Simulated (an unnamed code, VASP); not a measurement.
**In (zigzag In chain) in two plane-wave programs**

Wanted: the spread between two codes on one cell, functional and k mesh. The structure shown is the start of the unnamed-code relaxation below; VASP solves that cell, so the two are compared at the walk's first step. Other levels of theory on this material are compared in a session of their own.

Calculated with the unnamed code; plane waves, with VASP 6.6.1 beside it; PBEsol and r2SCAN.

In doubt: warnings of the run leave room for a lower electronic state (step 2), so energies may not be the lowest and differences between runs may mislead.

**1. Starting point**

The cell holds 2 atoms: 2 In. Its edges and angles: a = 9.000 Å, b = 7.500 Å, c = 4.764 Å, α = 90.0°, β = 90.0°, γ = 90.0°. Vacuum lies along a and b. The structure's axis is c.

**2. The unnamed code: relaxation, PBEsol**

The unnamed code runs on its default PAW (the set named soft_2) files.

The two programs are compared at the cell with which this relaxation starts, whose forces are those of its first step.

The input, input.yaml:

```yaml
crystal:
  lattice:
    - [9.0, 0.0, 0.0]
    - [0.0, 7.5, 0.0]
    - [0.0, 0.0, 4.7643852111]
  atoms:
    - { symbol: In, position: [0.429631429, 0.5, 0.0], spin: 0.5 }
    - { symbol: In, position: [0.570368571, 0.5, 0.5], spin: 0.5 }
magnetization:
  spin_polarized: true
kpoints:
  mp_grid: { grid: [1, 1, 17] }
scf:
  occupations: { method: fermi_dirac, width: 0.05 }
hamiltonian:
  xc: pbesol
relax:
  cell: { fix: [a, b, alpha, beta, gamma] }
  max_steps: 60
```

Run with:

```sh
dft run input.yaml --threads 4 --pin off --max-ram 8192MiB --backend cpu --events-out ev --progress --plain --runs-dir out
```

Numbers of over 12 decimals in the logs are rounded to 6 here.

Log:

```text
Engine: dft, aarch64-unknown-linux-gnu
Pseudopotentials: kind: paw
Pseudopotential: In, paw, valence charge 13, recommended cutoff 420 eV (normal), In.paw
Functional definition: PBEsol
  exchange = pbesol_x
  correlation = pbesol_c
Crystal: 2 atoms, lattice volume = 321.596 Å³
Basis set: ecut = 420 eV, 6265 PW (Γ), exchange–correlation on 128×108×64 points (8 copies of the dense FFT grid, shifted against one another)
Bands: 18, of which v1, the nominal top of the filled ones, is band 13 counted from 1 (12 counted from 0)
Symmetry: 8 space group operations
Space group: Pmma (ITA 51), of the structure as read, at distance tolerance 6.9e-5 Å
Magnetic group: BNS 51.289 (UNI 387), of the structure as read, at distance tolerance 6.9e-5 Å
k-points: 9 of 17
Non-local potential: In, projectors of the file, l = 0: 2, l = 1: 2, l = 2: 2, l = 3: 2
PAW form: soft (Blöchl's): semilocal exchange-correlation on the pseudo side does not see the compensation charge
PAW frozen core: In, regenerated for the run's functional, and the local potential with it (the file was generated under x = pbe(κ = 0.804, μ = 0.219515), c = pbe(β = 0.066725))
PAW one-centre angular grid: In, 590 points (default); XC on 64 Gauss nodes
Initial density: superposition of atomic densities (neutral atoms: chi_scale 0, normalization atom)
Starting moments: Σ|m| = 1 μB on 2 of 2 sites
Initial wavefunctions: pseudopotential atomic-orbital guess
Functional: x = pbesol(κ = 0.804, μ = 0.123457), c = pbesol(β = 0.046)
iter 1 solved again at ethr=2.47e-3 eV; its pass at ethr=3.10e-3 eV (dr2=6.43e-1 eV) is discarded
SCF iter   1: F=—  HF=-11048.140546 eV  |F-HF|=—  |Δ(HF+E_count)|=         —  Δρ=1.18e-2 (↑1.18e-2 ↓9.99e-3)  dr2=6.52e-1  dr2_m=2.78e-1  M=0.215 μB ∫|m|=0.215 μB  β_m=0.30  ethr=2.47e-3  ⟨swp⟩=1.0  Hψ=2195  notcnv=0
preconditioner: auto → LDOS  [metal: Δε(μ)=0.049 eV  Ē_g=14.591 eV  σ=0.050 eV  W_gap=0.24  n_scr=34 (ndim 8)  ℏωp=10.6 eV  f_vac=0.618  D(μ)=3.53/eV (n_scr^D=12)]
spin=Collinear: LDOS preconditioning applied to the charge; magnetization (m = ρ↑ − ρ↓) channel mixes plain (no charge-response kernel on spin).
SCF iter   2: F=—  HF=-11048.044645 eV  |F-HF|=—  |Δ(HF+E_count)|=   9.59e-2  Δρ=7.97e-3 (↑7.97e-3 ↓7.28e-3)  dr2=3.10e-1  dr2_m=1.38e-1  M=0.224 μB ∫|m|=0.224 μB  β_m=0.30  ethr=2.47e-3  ⟨swp⟩=2.0  Hψ=393  notcnv=0
SCF iter   3: F=—  HF=-11047.969607 eV  |F-HF|=—  |Δ(HF+E_count)|=   7.50e-2  Δρ=5.56e-3 (↑4.53e-3 ↓5.56e-3)  dr2=2.85e-2  dr2_m=6.89e-2  M=0.222 μB ∫|m|=0.222 μB  β_m=0.30  ethr=1.19e-3  ⟨swp⟩=3.6  Hψ=658  notcnv=0
SCF iter   4: F=—  HF=-11047.997417 eV  |F-HF|=—  |Δ(HF+E_count)|=   2.78e-2  Δρ=3.64e-3 (↑3.64e-3 ↓3.37e-3)  dr2=1.72e-2  dr2_m=3.48e-2  M=0.210 μB ∫|m|=0.210 μB  β_m=0.30  ethr=1.10e-4  ⟨swp⟩=2.0  Hψ=696  notcnv=0
SCF iter   5: F=—  HF=-11048.000017 eV  |F-HF|=—  |Δ(HF+E_count)|=   2.60e-3  Δρ=2.50e-3 (↑2.46e-3 ↓2.50e-3)  dr2=2.89e-3  dr2_m=1.75e-2  M=0.203 μB ∫|m|=0.203 μB  β_m=0.30  ethr=6.61e-5  ⟨swp⟩=2.8  Hψ=612  notcnv=0
SCF iter   6: F=—  HF=-11048.003053 eV  |F-HF|=—  |Δ(HF+E_count)|=   3.04e-3  Δρ=1.76e-3 (↑1.76e-3 ↓1.71e-3)  dr2=2.19e-4  dr2_m=8.80e-3  M=0.200 μB ∫|m|=0.200 μB  β_m=0.30  ethr=1.11e-5  ⟨swp⟩=2.0  Hψ=468  notcnv=0
SCF iter   7: F=—  HF=-11048.004420 eV  |F-HF|=—  |Δ(HF+E_count)|=   1.37e-3  Δρ=1.24e-3 (↑1.24e-3 ↓1.23e-3)  dr2=7.40e-5  dr2_m=4.44e-3  M=0.196 μB ∫|m|=0.196 μB  β_m=0.30  ethr=8.41e-7  ⟨swp⟩=2.3  Hψ=482  notcnv=0
Mixer restart at iter 7: flushing history
spin-set hold released at iteration 7 (site moments contracting): the magnetisation degrees of freedom join the quasi-Newton model from the next iteration; the mixer history was flushed
SCF iter   8: F=—  HF=-11048.005026 eV  |F-HF|=—  |Δ(HF+E_count)|=   6.06e-4  Δρ=8.82e-4 (↑8.82e-4 ↓8.73e-4)  dr2=4.32e-5  dr2_m=2.25e-3  M=0.193 μB ∫|m|=0.193 μB  β_m=0.65  ethr=2.85e-7  ⟨swp⟩=2.1  Hψ=390  notcnv=0
SCF iter   9: F=—  HF=-11048.005760 eV  |F-HF|=—  |Δ(HF+E_count)|=   7.33e-4  Δρ=3.46e-5 (↑3.46e-5 ↓3.10e-5)  dr2=1.94e-6  dr2_m=2.32e-6  M=0.180 μB ∫|m|=0.180 μB  β_m=0.81  ethr=1.66e-7  ⟨swp⟩=2.0  Hψ=639  notcnv=0
SCF iter  10: F=—  HF=-11048.005775 eV  |F-HF|=—  |Δ(HF+E_count)|=   1.54e-5  Δρ=2.52e-5 (↑2.49e-5 ↓2.52e-5)  dr2=6.54e-7  dr2_m=1.65e-6  M=0.174 μB ∫|m|=0.174 μB  β_m=0.91  ethr=7.46e-9  ⟨swp⟩=2.0  Hψ=559  notcnv=0
SCF iter  11: F=—  HF=-11048.005789 eV  |F-HF|=—  |Δ(HF+E_count)|=   1.34e-5  Δρ=2.10e-5 (↑2.10e-5 ↓2.06e-5)  dr2=3.53e-7  dr2_m=1.20e-6  M=0.167 μB ∫|m|=0.167 μB  β_m=0.95  ethr=2.51e-9  ⟨swp⟩=2.0  Hψ=569  notcnv=0
SCF iter  12: F=—  HF=-11048.005808 eV  |F-HF|=—  |Δ(HF+E_count)|=   1.96e-5  Δρ=1.71e-5 (↑1.65e-5 ↓1.71e-5)  dr2=1.83e-7  dr2_m=7.91e-7  M=0.154 μB ∫|m|=0.154 μB  β_m=0.98  ethr=1.36e-9  ⟨swp⟩=3.1  Hψ=634  notcnv=0
[...]
The SCF converged. Along the directions that its mixing steps explored, a Ritz value of the dielectric operator 1 − χ₀K read negative at each of the last 4 readings (its real part and the size of its imaginary part sum to between -0.059 and -0.014).
SCF 8 converged in 13 iterations: F = -11048.140873 eV  dr2 = 6.35e-13
relax step   8: F+E_penalty+E_count = -11048.14087281 eV  Δ(F+E_penalty+E_count) = -1.448e-3 eV  max|allowed force component| = 1.305e-2 eV/Å  Δτ_max = 0.0198 Å  P = +0.055 GPa  Ω = 354.054 Å³  energy of the carried Pulay correction = -1.133e-3 eV  fix = [a, b, alpha, beta, gamma]  reactions: a +0.077, b +0.082 GPa  (13 SCF iters, accepted)
[...]
relax step   9: F+E_penalty+E_count = -11048.14094951 eV  Δ(F+E_penalty+E_count) = -7.669e-5 eV  max|allowed force component| = 1.323e-3 eV/Å  Δτ_max = 0.0058 Å  P = +0.055 GPa  Ω = 354.429 Å³  energy of the carried Pulay correction = -1.145e-3 eV  fix = [a, b, alpha, beta, gamma]  reactions: a +0.081, b +0.084 GPa  (9 SCF iters, accepted)
[...]
relax step  10: F+E_penalty+E_count = -11048.14189397 eV  Δ(F+E_penalty+E_count) = -9.445e-4 eV  max|allowed force component| = 1.427e-3 eV/Å  Δτ_max = 0.0000 Å  P = +0.055 GPa  Ω = 354.429 Å³  fix = [a, b, alpha, beta, gamma]  reactions: a +0.080, b +0.083 GPa  stress off target by 2.38e-3 GPa on what of the cell is left free  SCF on the basis re-selected at this cell (its energy is not comparable with the rows above)  (7 SCF iters)
basis re-selected at this cell: Δ(F+E_penalty+E_count) = -9.445e-4 eV, ΔP = +0.001 GPa vs the last step (what re-selecting the basis moved, of the pressure what is left beyond the Pulay correction that the steps carried, after the strain that the cell walked since its last selection, with what the two solves' SCF thresholds leave and, on support functions, any second-order correction that the steps lacked; it is no measure of the basis error at this ecutwfc). The dense FFT grid was sized anew with the basis: this SCF ran on 64×54×36 points, the steps before it on 64×54×32, so part of this shift can come from that change (see relax.cell in the input reference). [rest of the remark cut]
SCF converged after 7 iterations
Magnetization: -0.0003 μB (12.9999 up, 13.0001 down)
Absolute magnetization: 0.0003 μB (∫|ρ↑−ρ↓|, with the PAW one-centre terms)
Spin contamination: 0.0000 ħ² per cell (⟨S²⟩ above its minimum at these occupations)
Per-site moments (μB) at R_I (Å): [(-2.6001426257054414e-5, 1.161446), (-2.6001426256990155e-5, 1.161446)]
Free energy (F): -11048.141894 eV
Harris-Foulkes:  -11048.141894 eV  (|F-HF|=2.00e-11)
Internal energy: -11048.112753 eV  (E = F + TS)
E sigma→0 (E₀):  -11048.127323 eV
Entropy (-TS):   -0.029141 eV (-14.570 meV/atom)
Fermi energy:    -1.599540 eV
--- Per-component energies (eV) ---
  E_band       = -353.479410
  E_kinetic    = 481.297846
  E_local      = -5328.094960  (includes V_loc(G=0)·N_el)
  E_nonlocal   = 733.740775
  E_hartree    = 2275.404293
  E_xc         = -425.583710
  E_vxc        = -197.170941  (∫ρ·V_xc dr)
  E_paw        = -8160.738947  (= ΣΔE_a)
  E_vpaw       = -594.060590  (= ΣTr[D̂ρ^β])
  E_aug_tail   = 0.000050  (compensation charges beyond the density's cutoff)
  E_ewald      = -624.609905
  E_core_change = 0.471805  (= ΣΔE_core)
  E_smearing   = -0.029141  (= −TS)
  E_closure    = -0.000000  (closes the sum)
  Σ components = -11048.141894   (vs F -11048.141894, Δ=0.00e0)
--- Forces (eV/Å), atoms counted from 1 ---
  atom   1  In     0.00142691    -0.00000000    -0.00000000
  atom   2  In    -0.00142691     0.00000000     0.00000000
  max |Σ_I F_I| component: 1.20e-28 eV/Å
--- Stress (GPa, compression-positive) ---
        0.079938       0.000000      -0.000000
        0.000000       0.083119      -0.000000
       -0.000000      -0.000000       0.002378
  P = ⅓ Tr σ = 0.0551 GPa (0.551 kbar)
--- Relaxed structure (9 steps of the walk, 8 accepted, 1 SCFs on fresh bases) ---
  F+E_penalty+E_count = -11048.14189397 eV   max|allowed force component| = 1.427e-3 eV/Å   (the final SCF, on the basis selected at the relaxed cell)
  cell:  # Å, volume = 354.4291 Å³
    - [9.0, 0, 0]
    - [0, 7.5, 0]
    - [0, 0, 5.250801]
  atoms:
    - { symbol: In, position: [0.443480, 0.500000, -1.452177509461896e-18] }
    - { symbol: In, position: [0.556520, 0.500000, 0.500000] }
```

Run time: 29 s. Hardware: 4 threads of Arm Neoverse V2, shared host.

**3. VASP: single point, PBEsol, start cell**

The same cell, functional, mesh and smearing now go to VASP, with its own data sets.

Lines of VASP's logs that name or quote its potential files are left out.

The input, INCAR:

```
SYSTEM = In
PREC = Accurate
ENCUT = 400
EDIFF = 1E-06
NELM = 200
ISMEAR = -1
SIGMA = 0.05
LREAL = .FALSE.
ALGO = Normal
GGA = PS
NBANDS = 20
ISPIN = 2
MAGMOM = -0 -0
LORBIT = 11
LWAVE = .FALSE.
LCHARG = .FALSE.
ISIF = 2
LASPH = .TRUE.
GGA_COMPAT = .FALSE.
KPAR = 2
```

The input, POSCAR:

```
In
1.0
    9.0000000000      0.0000000000      0.0000000000
    0.0000000000      7.5000000000      0.0000000000
    0.0000000000      0.0000000000      4.7643850000
In
2
Direct
    0.4296314444      0.5000000000      0.0000000000
    0.5703685556      0.5000000000      0.5000001049
```

The input, KPOINTS:

```
Automatic mesh
0
Gamma
1 1 17
0 0 0
```

The projector-augmented-wave data sets are In_d (PBE family, release 64).

Run with:

```sh
mpirun -np 2 vasp_std
```

Log:

```text
[banner, memory and clock lines left out]
running    2 mpi-ranks, on    1 nodes
 distrk:  each k-point on    1 cores,    2 groups
 distr:  one band on    1 cores,    1 groups

 POSCAR found type information on POSCAR In
 POSCAR found :  1 types and       2 ions
|                                                                             |
|               ----> ADVICE to this user running VASP <----                  |
|                                                                             |
|     You enforced a specific xc type in the INCAR file but a different       |
|     [... a line on the potential file left out ...]
|     I HOPE YOU KNOW WHAT YOU ARE DOING!                                     |
|                                                                             |

 LDA part: xc-table for (Slater+PW92), standard interpolation
 POSCAR, INCAR and KPOINTS ok, starting setup
 FFT: planning ... GRIDC
 FFT: planning ... GRID_SOFT
 FFT: planning ... GRID
 WAVECAR not read
 entering main loop
       N       E                     dE             d eps       ncg     rms          rms(c)
DAV:   1     0.176604562455E+03    0.17660E+03   -0.95579E+03   792   0.829E+02
DAV:   2     0.921684152274E+01   -0.16739E+03   -0.16595E+03   772   0.263E+02
DAV:   3    -0.298007467215E+01   -0.12197E+02   -0.12139E+02   852   0.981E+01
DAV:   4    -0.335604680203E+01   -0.37597E+00   -0.37587E+00   832   0.229E+01
DAV:   5    -0.337716590977E+01   -0.21119E-01   -0.21118E-01  1156   0.368E+00    0.361E+00
DAV:   6    -0.321507494835E+01    0.16209E+00   -0.12726E-01   816   0.347E+00    0.177E+00
DAV:   7    -0.315836533080E+01    0.56710E-01   -0.18282E-01   920   0.332E+00    0.375E-01
DAV:   8    -0.316205400737E+01   -0.36887E-02   -0.17183E-02   780   0.121E+00    0.312E-01
DAV:   9    -0.316358476355E+01   -0.15308E-02   -0.28493E-03   896   0.317E-01    0.139E-01
DAV:  10    -0.316470598570E+01   -0.11212E-02   -0.56114E-04   792   0.134E-01    0.929E-02
DAV:  11    -0.316583620557E+01   -0.11302E-02   -0.25808E-04   888   0.139E-01    0.479E-02
DAV:  12    -0.316633898999E+01   -0.50278E-03   -0.25225E-04   752   0.766E-02    0.374E-02
DAV:  13    -0.316657673347E+01   -0.23774E-03   -0.20192E-04   936   0.105E-01    0.269E-02
DAV:  14    -0.316664095594E+01   -0.64222E-04   -0.19977E-05   776   0.403E-02    0.263E-02
DAV:  15    -0.316664878522E+01   -0.78293E-05   -0.75705E-06   744   0.226E-02    0.129E-02
DAV:  16    -0.316669439057E+01   -0.45605E-04   -0.19528E-05   872   0.280E-02    0.869E-03
DAV:  17    -0.316669634155E+01   -0.19510E-05   -0.11331E-06   636   0.108E-02    0.486E-03
DAV:  18    -0.316669641095E+01   -0.69405E-07   -0.11056E-06   584   0.603E-03
   1 F= -.31666964E+01 E0= -.31507502E+01  d E =-.318924E-01  mag=     0.0002
```

Hardware: 2 MPI ranks of Intel Xeon Platinum 8559C (Emerald Rapids), shared host.

OUTCAR, selected parts (step 3):

```text
ion  position               nearest neighbor table
   1  0.430  0.500  0.000-   2 2.70   2 2.70
   2  0.570  0.500  0.500-   1 2.70   1 2.70

  LATTYP: Found a simple orthorhombic cell.
 ALAT       =     4.7643850000
 B/A-ratio  =     1.5741800883
 C/A-ratio  =     1.8890161060

 Subroutine GETGRP returns: Found  8 space group operations
 (whereof  4 operations were pure point group operations)

The static configuration has the point symmetry C_2v.
 The point group associated with its full space group is D_2h.

 Found      9 irreducible k-points:

   k-points           NKPTS =      9   k-points in BZ     NKDIM =      9   number of bands    NBANDS=     20

   dimension x,y,z NGX =    60 NGY =   50 NGZ =   32
   dimension x,y,z NGXF=   120 NGYF=  100 NGZF=   64

   ENCUT  =  400.0 eV  29.40 Ry    5.42 a.u.  14.68 12.23  7.77*2*pi/ulx,y,z

   NELECT =      26.0000    total number of electrons

 k-points in reciprocal lattice and weights: Automatic mesh
   0.00000000  0.00000000  0.00000000       0.059
   0.00000000  0.00000000  0.05882353       0.118
   0.00000000  0.00000000  0.11764706       0.118
   0.00000000  0.00000000  0.17647059       0.118
   0.00000000  0.00000000  0.23529412       0.118
   0.00000000  0.00000000  0.29411765       0.118
   0.00000000  0.00000000  0.35294118       0.118
   0.00000000  0.00000000  0.41176471       0.118
   0.00000000  0.00000000  0.47058824       0.118

 average (electrostatic) potential at core
       1-103.1749       2-103.1749

 E-fermi :  -2.0280

 spin component 1
 k-point     1 :       0.0000    0.0000    0.0000
  band No.  band energies     occupation
    ...
      9     -16.3139      1.00000
     10     -16.2940      1.00000
     11      -8.7913      1.00000
     12      -3.8976      1.00000
     13      -2.2304      0.98284
     14      -1.8719      0.04223
     15       0.0566      0.00000
     16       0.3632      0.00000
     17       1.4507      0.00000
     18       1.6962      0.00000
    ...

 k-point     2 :       0.0000    0.0000    0.0588
  band No.  band energies     occupation
    ...
     10     -16.2752      1.00000
     11      -8.7680      1.00000
     12      -3.9437      1.00000
     13      -2.2051      0.97186
     14      -2.0385      0.55274
     15       0.0611      0.00000
     16       0.6413      0.00000
     17       1.4569      0.00000
     18       1.6760      0.00000
     19       2.7721      0.00000
    ...

 k-point     3 :       0.0000    0.0000    0.1176
  band No.  band energies     occupation
    ...
     10     -16.2356      1.00000
     11      -8.6979      1.00000
     12      -4.1093      1.00000
     13      -2.3305      0.99765
     14      -2.1294      0.88387
     15       0.0664      0.00000
     16       1.2930      0.00000
     17       1.4659      0.00000
     18       1.6047      0.00000
     19       2.5627      0.00000
    ...

 k-point     4 :       0.0000    0.0000    0.1765
  band No.  band energies     occupation
    ...
      9     -16.2793      1.00000
     10     -16.1924      1.00000
     11      -8.5804      1.00000
     12      -4.4338      1.00000
     13      -2.5069      0.99993
     14      -2.0042      0.38320
     15       0.0448      0.00000
     16       1.4500      0.00000
     17       1.4557      0.00000
     18       2.1088      0.00000
    ...

 k-point     5 :       0.0000    0.0000    0.2353
  band No.  band energies     occupation
    ...
      9     -16.2452      1.00000
     10     -16.1532      1.00000
     11      -8.4147      1.00000
     12      -4.8865      1.00000
     13      -2.5184      0.99995
     14      -1.8304      0.01887
     15      -0.0555      0.00000
     16       1.2075      0.00000
     17       1.4083      0.00000
     18       2.2994      0.00000
    ...

 k-point     6 :       0.0000    0.0000    0.2941
  band No.  band energies     occupation
    ...
      9     -16.2069      1.00000
     10     -16.1219      1.00000
     11      -8.2002      1.00000
     12      -5.3948      1.00000
     13      -2.4079      0.99950
     14      -1.6099      0.00023
     15      -0.2759      0.00000
     16       0.8711      0.00000
     17       1.4234      0.00000
     18       2.3918      0.00000
    ...

  Total        0.6224289      0.1905934      2.3657150      0.0000000      0.0000000      0.0000000
  in kB        3.1009139      0.9495282     11.7858901      0.0000000      0.0000000      0.0000000
  external PRESSURE =       5.2787774 kB  Pullay stress =       0.0000000 kB

  energy-cutoff  :      400.00
  volume of cell :      321.60
      direct lattice vectors                 reciprocal lattice vectors
     9.000000000  0.000000000  0.000000000     0.111111111  0.000000000  0.000000000
     0.000000000  7.500000000  0.000000000     0.000000000  0.133333333  0.000000000
     0.000000000  0.000000000  4.764385000     0.000000000  0.000000000  0.209890678

 POSITION                                       TOTAL-FORCE (eV/Angst)
 -----------------------------------------------------------------------------------
      3.86668      3.75000      0.00000        -0.344059      0.000000      0.000000
      5.13332      3.75000      2.38219         0.344059      0.000000      0.000000
 -----------------------------------------------------------------------------------
    total drift:                                0.000122      0.000000     -0.000167

  FREE ENERGIE OF THE ION-ELECTRON SYSTEM (eV)
  ---------------------------------------------------
  free  energy   TOTEN  =        -3.1666964110 eV

  energy  without entropy=       -3.1348039994  energy(sigma->0) =       -3.15075021

 total charge
# of ion       s       p       d       tot
------------------------------------------
    1        1.044   0.523   9.831  11.399
    2        1.044   0.523   9.831  11.399
--------------------------------------------------
tot          2.089   1.046  19.663  22.797

 magnetization (x)
# of ion       s       p       d       tot
------------------------------------------
    1        0.000   0.000   0.000   0.000
    2        0.000   0.000   0.000   0.000
--------------------------------------------------
tot          0.000   0.000   0.000   0.000

[... 6 further parts left out ...]
```

**4. Side by side**

Known differences besides the potentials themselves: the cutoff is 420 eV in the unnamed code and 400 eV in VASP; the unnamed code makes its cores anew for this functional, VASP keeps those of its PBE data sets. Total energies have different zeros and are not compared.

Forces (eV/Å; atoms numbered as in POSCAR):

| atom | unnamed code x, y, z | VASP x, y, z |
| --- | --- | --- |
| In1 | -0.342, 0.000, 0.000 | -0.344, 0.000, 0.000 |
| In2 | 0.342, 0.000, 0.000 | 0.344, 0.000, 0.000 |

The forces differ by 1.2 meV/Å r.m.s., which is 0.6 % of the r.m.s. force of 0.199 eV/Å (both taken over all components). Moments aren't recorded for both runs of this pair, so they may hold unlike magnetic states.

(Continued in part 2 of 2.)

[Lines on the potential files, build, host, timing and source positions are cut from VASP's logs without a mark.]

[Logs are printed without paths, hosts, clocks, repeated set-up lines and the standing remarks that a program may print on its own settings, such as how far it seeks lower states.]

[Hosts, paths, dates, database ids (printed as entryN), source tags and the programs' standing remarks are cut or masked in the printed files.]

[VASP runs that did not converge can be left out without a line of their own.]
